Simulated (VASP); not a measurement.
Wanted: the native input for a VASP 6.6.1 run.

```yaml
Task: single point
Functional: PBE
Potentials_or_basis: VASP PAW PBE potentials, release 64 (Zr_sv, H, Lu)
Cutoff: 520 eV
k_mesh: 4 × 5 × 5
Occupations: fermi-dirac, width 0.05 eV
Spin: no spin polarisation
Dipole_correction: no
Further_INCAR_settings: ALGO = Normal; EDIFF = 1e-06; NBANDS = 28
```

The structure of LuZrH2 (a cell with a defect) lies in POSCAR:

```
LuZrH2
1.0
   -2.2610090000      2.1851110000      2.7001980000
    2.1077550000     -2.1298810000      2.5352470000
    2.1305500000      1.9994220000     -2.6565000000
Zr H Lu
1 2 1
Direct
    0.0671529079      0.0233131861      0.0665005959
    0.8418105789      0.2518579877      0.5490846788
    0.2579133313      0.7818212431      0.4897030011
    0.6598169618      0.4879935118      0.1190097977
```

The cell was built by a generator and needn't be a form met in nature.

One way to write it, as run:

INCAR

```
SYSTEM = LuZrH2
PREC = Accurate
ENCUT = 520
EDIFF = 1E-6
ISMEAR = -1
SIGMA = 0.05
LREAL = .False.
LASPH = .True.
NELM = 60
ALGO = Normal
ISIF = 2
LWAVE = .False.
LCHARG = .False.
GGA = PE
NBANDS = 28
```

KPOINTS

```
Automatic mesh
0
Gamma
  4 5 5
  0 0 0
```

Potentials or basis: VASP PAW PBE potentials, release 64 (Zr_sv, H, Lu).

The run is started by

```sh
$ cat potpaw_PBE.64/Zr_sv/POTCAR potpaw_PBE.64/H/POTCAR potpaw_PBE.64/Lu/POTCAR > POTCAR
$ mpirun -np 1 vasp_std > vasp.out
```

It gave:

```
Pressure               : 19.6 GPa
Largest force          : 3.042 eV/Å
Band gap on the k mesh : none (metal or under the smearing width)
```

Caveat: the k mesh is coarse (spacing up to 0.48 Å⁻¹), so the values aren't converged; so large a pressure means that the cell lies far from this level's equilibrium, or that cutoff or potentials fall short.

Run time: 55 s on 1 thread of Intel(R) Xeon(R) Platinum 8259CL CPU @ 2.50GHz (Skylake/Cascade Lake), with other jobs on the host, peak memory 0.23 GiB.
